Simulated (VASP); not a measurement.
A 70-atom supercell of SiC (4h) holds Si vacancy with a neighbouring C vacancy in charge state -2. It is relaxed twice, once without spin polarisation (0 μB, closed shell) and once spin-polarised with the total moment held at 2 μB. An open-shell state with 0 μB was not tried. Calculation: PBE GGA, VASP's PBE PAW potentials (set 64) (plane waves; VASP 6.6.1). Numerical set-up: PREC = Normal, LREAL = Auto, ISYM = 0, NELECT = 282.0, EDIFF = 1E-5, 400 eV cut-off, 1×1×1 Γ-centred mesh, Gaussian smearing of 0.050 eV, potentials Si C.

The cell is charged, with a uniform compensating background. The supercell is sampled at Γ alone, which is coarse: total energies, pressure and levels can be off, energies of defects by several tenths of an eV.

### Question
Which spin state lies lower, and by how much?

### Answer
The state with 0 μB lies lower, by 0.35 eV.

The cell is a supercell with a defect, built from SiC (4h).
